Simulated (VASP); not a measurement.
# LuAs (Pm-3m) in VASP: settings compared

The runs below take LuAs through single point, with r2SCAN, PBEsol.

All numbers are computed with VASP 6.6.1; they aren't measurements. Logs are shortened: lines on timing, memory, paths and dates and some standing lists are left out, and cuts for length are marked.

### Step 1. The cell of the first run

The structure is cubic, space group Pm-3m (No. 221). Conventional cell: a = 3.495 Å, b = 3.495 Å, c = 3.495 Å, α = 90.00°, β = 90.00°, γ = 90.00°. Within 4.0 Å of Lu (site symmetry m-3m) lie 8 As at 3.03 Å and 6 Lu at 3.49 Å. As (site symmetry m-3m) has 8 Lu at 3.03 Å and 6 As at 3.49 Å within 4.0 Å.

### Step 2. Single point, r2SCAN

File POSCAR:

```
LuAs
1.0
    3.4948491057      0.0000000000      0.0000000000
    0.0000000000      3.4948491057      0.0000000000
    0.0000000000      0.0000000000      3.4948491057
Lu As
1 1
Direct
    0.0000000000      0.0000000000      0.0000000000
    0.5000000000      0.5000000000      0.5000000000
```

File INCAR.step1:

```
SYSTEM = LuAs
ALGO = Normal
EDIFF = 1E-5
ENCUT = 660
GGA = PE
GGA_COMPAT = .FALSE.
ISMEAR = -1
LASPH = .TRUE.
LCHARG = .FALSE.
LREAL = .FALSE.
LWAVE = .TRUE.
NBANDS = 22
NELM = 120
PREC = Accurate
SIGMA = 0.02
```

File INCAR.step2:

```
SYSTEM = LuAs
ALGO = Normal
EDIFF = 1E-6
ENCUT = 660
GGA_COMPAT = .FALSE.
ISIF = 2
ISMEAR = -1
ISTART = 1
LASPH = .TRUE.
LCHARG = .FALSE.
LMIXTAU = .TRUE.
LREAL = .FALSE.
LWAVE = .FALSE.
METAGGA = R2SCAN
NBANDS = 22
NELM = 120
PREC = Accurate
SIGMA = 0.02
```

File KPOINTS:

```
k-points
0
G
  4 4 4
  0 0 0
```

Potentials or basis: VASP PAW PBE potentials, release 64 (Lu, As).

Started as:

```bash
cat potpaw_PBE.64/Lu/POTCAR potpaw_PBE.64/As/POTCAR > POTCAR
cp INCAR.step1 INCAR
mpirun -np 1 vasp_std > vasp.out
cp INCAR.step2 INCAR
mpirun -np 1 vasp_std > vasp.out
```

OUTCAR:

```text
SYSTEM = LuAs
   EDIFF = 1E-6
   ENCUT = 660
   ISIF = 2
   ISMEAR = -1
   ISTART = 1
   LASPH = .TRUE.
   LREAL = .FALSE.
   METAGGA = R2SCAN
   NELM = 120
   PREC = Accurate

 ion  position               nearest neighbor table
   1  0.000  0.000  0.000-   2 3.03   2 3.03   2 3.03   2 3.03   2 3.03   2 3.03   2 3.03   2 3.03

   2  0.500  0.500  0.500-   1 3.03   1 3.03   1 3.03   1 3.03   1 3.03   1 3.03   1 3.03   1 3.03

  LATTYP: Found a simple cubic cell.
 ALAT       =     3.4948491057

  Lattice vectors:

 A1 = (   3.4948491057,   0.0000000000,   0.0000000000)
 A2 = (   0.0000000000,   3.4948491057,   0.0000000000)
 A3 = (   0.0000000000,   0.0000000000,   3.4948491057)

Analysis of symmetry for initial positions (statically):
=====================================================================
 Subroutine PRICEL returns:
 Original cell was already a primitive cell.

 Routine SETGRP: Setting up the symmetry group for a
 simple cubic supercell.

 Subroutine GETGRP returns: Found 48 space group operations
 (whereof 48 operations were pure point group operations)
 out of a pool of 48 trial point group operations.

The static configuration has the point symmetry O_h .

Analysis of symmetry for dynamics (positions and initial velocities):
=====================================================================
 Subroutine PRICEL returns:
 Original cell was already a primitive cell.

 Routine SETGRP: Setting up the symmetry group for a
 simple cubic supercell.

 Subroutine GETGRP returns: Found 48 space group operations
 (whereof 48 operations were pure point group operations)
 out of a pool of 48 trial point group operations.

The dynamic configuration has the point symmetry O_h .

 Subroutine INISYM returns: Found 48 space group operations
 (whereof 48 operations are pure point group operations),
 and found     1 'primitive' translations

----------------------------------------------------------------------------------------

                                     Primitive cell

  volume of cell :      42.6860

  direct lattice vectors                    reciprocal lattice vectors
     3.494849106  0.000000000  0.000000000     0.286135387  0.000000000  0.000000000
     0.000000000  3.494849106  0.000000000     0.000000000  0.286135387  0.000000000
     0.000000000  0.000000000  3.494849106     0.000000000  0.000000000  0.286135387

  length of vectors
     3.494849106  3.494849106  3.494849106     0.286135387  0.286135387  0.286135387

  position of ions in fractional coordinates (direct lattice)
     0.000000000  0.000000000  0.000000000
     0.500000000  0.500000000  0.500000000

  ion indices of the primitive-cell ions
   primitive index   ion index
                 1           1
                 2           2

----------------------------------------------------------------------------------------

 KPOINTS: k-points

Automatic generation of k-mesh.
 Grid dimensions read from file:
 generate k-points for:    4    4    4

 Generating k-lattice:

  Cartesian coordinates                     Fractional coordinates (reciprocal lattice)
     0.071533847  0.000000000  0.000000000     0.250000000  0.000000000  0.000000000
     0.000000000  0.071533847  0.000000000     0.000000000  0.250000000  0.000000000
     0.000000000  0.000000000  0.071533847     0.000000000  0.000000000  0.250000000

  Length of vectors
     0.071533847  0.071533847  0.071533847

  Shift w.r.t. Gamma in fractional coordinates (k-lattice)
     0.000000000  0.000000000  0.000000000

 Subroutine IBZKPT returns following result:
 ===========================================

 Found     10 irreducible k-points:

 Following reciprocal coordinates:
            Coordinates               Weight
  0.000000  0.000000  0.000000      1.000000
  0.250000  0.000000  0.000000      6.000000
  0.500000  0.000000  0.000000      3.000000
  0.250000  0.250000  0.000000     12.000000
  0.500000  0.250000  0.000000     12.000000
  0.500000  0.500000  0.000000      3.000000
  0.250000  0.250000  0.250000      8.000000
  0.500000  0.250000  0.250000     12.000000
  0.500000  0.500000  0.250000      6.000000
  0.500000  0.500000  0.500000      1.000000
   k-points           NKPTS =     10   k-points in BZ     NKDIM =     10   number of bands    NBANDS=     22
   number of dos      NEDOS =    301   number of ions     NIONS =      2
   total plane-waves  NPLWV =  27000
   dimension x,y,z NGX =    30 NGY =   30 NGZ =   30
   dimension x,y,z NGXF=    60 NGYF=   60 NGZF=   60
   ions per type =               1   1
   NGX,Y,Z   is equivalent  to a cutoff of  14.27, 14.27, 14.27 a.u.
   NGXF,Y,Z  is equivalent  to a cutoff of  28.54, 28.54, 28.54 a.u.
 SYSTEM =  LuAs
   PREC   = accura    normal or accurate (medium, high low for compatibility)
   ISTART =      1    job   : 0-new  1-cont  2-samecut
   ICHARG =      0    charge: 1-file 2-atom 10-const
   ISPIN  =      1    spin polarized calculation?
   LNONCOLLINEAR =      F non collinear calculations
   LSORBIT =      F    spin-orbit coupling
   LASPH  =      T    aspherical Exc in radial PAW
   ENCUT  =  660.0 eV  48.51 Ry    6.96 a.u.   7.32  7.32  7.32*2*pi/ulx,y,z
   NELM   =    120;   NELMIN=  2; NELMDL=  0     # of ELM steps
   EDIFF  = 0.1E-05   stopping-criterion for ELM
   LREAL  =      F    real-space projection
   EDIFFG = 0.1E-04   stopping-criterion for IOM
   NSW    =      0    number of steps for IOM
   IBRION =     -1    ionic relax: 0-MD 1-quasi-New 2-CG
   NFREE  =      0    steps in history (QN), initial steepest desc. (CG)
   ISIF   =      2    stress and relaxation
   ISYM   =      2    0-nonsym 1-usesym 2-fastsym
   POTIM  = 0.5000    time-step for ionic-motion
   TEBEG  =    0.0;   TEEND  =   0.0 temperature during run
   PSTRESS=    0.0 pullay stress
   NELECT =      30.0000    total number of electrons
   NUPDOWN=      -1.0000    fix difference up-down
   EMIN   =  10.00;   EMAX   =-10.00  energy-range for DOS
   EFERMI =   0.00;   METHOD = LEGACY
   ISMEAR =    -1;   SIGMA  =   0.02  broadening in eV -4-tet -1-fermi 0-gaus
   EFERMI_NEDOS =   21; number of points for ismear=-14 and -15
   IALGO  =     38    algorithm
   IMIX   =      4    mixing-type and parameters
     AMIX     =   0.40;   BMIX     =  1.00
     AMIX_MAG =   1.60;   BMIX_MAG =  1.00
  volume/ion in A,a.u.               =      21.34       144.03
  Fermi-wavevector in a.u.,A,eV,Ry     =   1.455527  2.750546 28.824728  2.118558
  Thomas-Fermi vector in A             =   2.572551
   LORBIT       =      0    0 simple, 1 ext, 2 COOP (PROOUT), +10 PAW based schemes
   METAGGA = R2SCAN    functional components
   LHFCALC =     F    Hartree Fock is set to
   AEXX    =    0.0000 exact exchange contribution
   IVDW    =     0    specifies the selected vdW correction
   LEPSILON=     F    determine dielectric tensor
   LRPA    =     F    only Hartree local field effects (RPA)
 non-spin polarized calculation
  energy-cutoff  :      660.00
  volume of cell :       42.69
 maximum number of plane-waves:      1671
 NGX is ok and might be reduce to    30
   NGX = 15   NGY = 15   NGZ = 15

 number of electron      30.0000000 magnetization

 Free energy of the ion-electron system (eV)
  ---------------------------------------------------
  ext. energy  EPLUGINS =         0.00000000
  ---------------------------------------------------
  free energy    TOTEN  =       -54.82997219 eV

  energy without entropy =      -54.82810613  energy(sigma->0) =      -54.82903916

 E-fermi :   4.6518     XC(G=0): -11.9343

 val. band max:        4.5323516572   @ k =   0.5000   0.2500   0.0000
 cond. band min:       4.6832090020   @ k =   0.2500   0.0000   0.0000
 fundamental gap:      0.1508573449
 Fermi energy:         4.6517864361

 k-point     1 :       0.0000    0.0000    0.0000
  band No.  band energies     occupation
      1     -53.7472      2.00000
      2     -23.6713      2.00000
      3     -23.6713      2.00000
      4     -23.6713      2.00000
      5      -8.0913      2.00000
      6      -0.9631      2.00000
[... 14 lines left out ...]
     21       9.2075      0.00000
     22      15.6412      0.00000

 k-point     2 :       0.2500    0.0000    0.0000
  band No.  band energies     occupation
      1     -53.7429      2.00000
      2     -23.7993      2.00000
      3     -23.6587      2.00000
      4     -23.6587      2.00000
      5      -7.3887      2.00000
      6      -0.9965      2.00000
[... 14 lines left out ...]
     21      10.6740      0.00000
     22      12.8825      0.00000

 k-point     3 :       0.5000    0.0000    0.0000
  band No.  band energies     occupation
      1     -53.7386      2.00000
      2     -23.9238      2.00000
      3     -23.6461      2.00000
      4     -23.6461      2.00000
      5      -6.3707      2.00000
      6      -1.6041      2.00000
[... 14 lines left out ...]
     21      12.0312      0.00000
     22      12.0312      0.00000

 k-point     4 :       0.2500    0.2500    0.0000
  band No.  band energies     occupation
      1     -53.7387      2.00000
      2     -23.7875      2.00000
      3     -23.7761      2.00000
      4     -23.6471      2.00000
      5      -6.8594      2.00000
      6      -0.9789      2.00000
[... 14 lines left out ...]
     21      12.5307      0.00000
     22      14.6562      0.00000

 k-point     5 :       0.5000    0.2500    0.0000
  band No.  band energies     occupation
      1     -53.7344      2.00000
      2     -23.9018      2.00000
      3     -23.7642      2.00000
      4     -23.6355      2.00000
      5      -6.1725      2.00000
      6      -1.0152      2.00000
[... 14 lines left out ...]
     21      11.3144      0.00000
     22      13.1760      0.00000

 k-point     6 :       0.5000    0.5000    0.0000
  band No.  band energies     occupation
      1     -53.7302      2.00000
      2     -23.8796      2.00000
      3     -23.8796      2.00000
      4     -23.6248      2.00000
      5      -5.9440      2.00000
      6      -1.0062      2.00000
[... 14 lines left out ...]
     21      11.4757      0.00000
     22      15.1614      0.00000

 k-point     7 :       0.2500    0.2500    0.2500
  band No.  band energies     occupation
      1     -53.7344      2.00000
      2     -23.7758      2.00000
      3     -23.7608      2.00000
      4     -23.7608      2.00000
      5      -6.4063      2.00000
      6      -0.9643      2.00000
[... 14 lines left out ...]
     21      11.0666      0.00000
     22      15.8825      0.00000

 k-point     8 :       0.5000    0.2500    0.2500
  band No.  band energies     occupation
      1     -53.7302      2.00000
      2     -23.8816      2.00000
      3     -23.7541      2.00000
      4     -23.7453      2.00000
      5      -5.8248      2.00000
      6      -0.9733      2.00000
[... 14 lines left out ...]
     21      12.4376      0.00000
     22      13.5426      0.00000

 k-point     9 :       0.5000    0.5000    0.2500
  band No.  band energies     occupation
      1     -53.7261      2.00000
      2     -23.8614      2.00000
      3     -23.8614      2.00000
      4     -23.7352      2.00000
      5      -5.3927      2.00000
      6      -0.9795      2.00000
[... 14 lines left out ...]
     21      11.6570      0.00000
     22      14.2059      0.00000

 k-point    10 :       0.5000    0.5000    0.5000
  band No.  band energies     occupation
      1     -53.7219      2.00000
      2     -23.8431      2.00000
      3     -23.8431      2.00000
      4     -23.8431      2.00000
      5      -4.5896      2.00000
      6      -0.9532      2.00000
[... 14 lines left out ...]
     21      12.9398      0.00000
     22      13.0538      0.00000

------------------------ aborting loop because EDIFF is reached ----------------------------------------

  FORCE on cell =-STRESS in cart. coord.  units (eV):
  Direction    XX          YY          ZZ          XY          YZ          ZX
  --------------------------------------------------------------------------------------
  -------------------------------------------------------------------------------------
  Total        0.1153008      0.1153008      0.1153008     -0.0000000     -0.0000000     -0.0000000
  in kB        4.3277031      4.3277031      4.3277031     -0.0000000     -0.0000000     -0.0000000
  external PRESSURE =       4.3277031 kB  Pullay stress =       0.0000000 kB

 VOLUME and BASIS-vectors are now :
 -----------------------------------------------------------------------------
  energy-cutoff  :      660.00
  volume of cell :       42.69
      direct lattice vectors                 reciprocal lattice vectors
     3.494849106  0.000000000  0.000000000     0.286135387  0.000000000  0.000000000
     0.000000000  3.494849106  0.000000000     0.000000000  0.286135387  0.000000000
     0.000000000  0.000000000  3.494849106     0.000000000  0.000000000  0.286135387

 POSITION                                       TOTAL-FORCE (eV/Angst)
 -----------------------------------------------------------------------------------
      0.00000      0.00000      0.00000         0.000000      0.000000      0.000000
      1.74742      1.74742      1.74742         0.000000      0.000000      0.000000
 -----------------------------------------------------------------------------------
    total drift:                                0.000000     -0.000000     -0.000000

  FREE ENERGIE OF THE ION-ELECTRON SYSTEM (eV)
  ---------------------------------------------------
  free  energy   TOTEN  =       -54.8299721871 eV

  energy  without entropy=      -54.8281061289  energy(sigma->0) =      -54.82903916
```

Run time: 66 s. Hardware: 1 thread of Intel Xeon 8481C, shared host; peak memory 0.19 GiB.

Results:

* Free energy: -54.8300 eV
* Pressure: 0.4 GPa
* Band gap on the k mesh: zero (bands 15 and 16 overlap by 0.21 eV)

Caveat: the k points lie up to 0.45 Å⁻¹ apart; the structure was generated, so it needn't be the stable form of LuAs; semilocal functionals underestimate gaps, and a narrow one can read as zero; the PAW data sets were made with another functional, which shifts forces and pressure a little; spin-orbit coupling is left out, which moves the levels of the heavy elements.

### Step 3. Single point, PBEsol

File INCAR:

```
ALGO     = Normal         # electronic algorithm
EDIFF    = 1E-6           # SCF threshold, eV
ENCUT    = 600            # plane-wave cutoff, eV
GGA      = PS             # functional
GGA_COMPAT= False        
ISIF     = 2              # what is computed and relaxed
ISMEAR   = -1             # smearing method
LASPH    = True           # aspherical terms in the spheres
LCHARG   = False          # write CHGCAR
LREAL    = False          # projectors in reciprocal space
LWAVE    = False          # write WAVECAR
NBANDS   = 22             # bands
NELM     = 120            # most SCF steps
PREC     = Accurate       # precision mode
SIGMA    = 0.02           # smearing width, eV
```

File KPOINTS:

```
k-points
0
Gamma
  6 6 6
```

POSCAR is that of step 2.

Potentials or basis: VASP PAW PBE potentials, release 64 (Lu, As).

Started as:

```bash
cat potpaw_PBE.64/Lu/POTCAR potpaw_PBE.64/As/POTCAR > POTCAR
mpirun -np 1 vasp_std > vasp.out
```

It used 18 s of CPU time on 1 thread of Intel(R) Xeon(R) Processor (Emerald Rapids) (shared host).

It converged, with:

```yaml
Free_energy: -11.9662 eV
Pressure: -2.2 GPa
Band_gap_on_the_k_mesh: zero (bands 15 and 16 overlap by 0.83 eV)
```

Levels at points of the mesh, in eV from the Fermi level:
```tsv
k point	band 13	band 14	band 15	band 16	band 17	band 18
(0.00, 0.00, 0.00)	-0.72	-0.72	0.29	0.29	0.29	2.42
(0.50, 0.00, 0.00)	-5.18	-0.84	-0.84	0.33	4.79	5.52
(0.50, 0.50, 0.00)	-3.44	-3.44	-1.29	1.67	2.31	2.31
(0.50, 0.50, 0.50)	-4.36	-4.36	-4.36	3.49	3.49	3.49
```

Caveat: the structure was generated, so it needn't be the stable form of LuAs; the PAW data sets were made with another functional, which shifts forces and pressure a little; spin-orbit coupling is left out, which moves the levels of the heavy elements.

The gap in the log of VASP goes by the Fermi energy; the results here count the filled bands.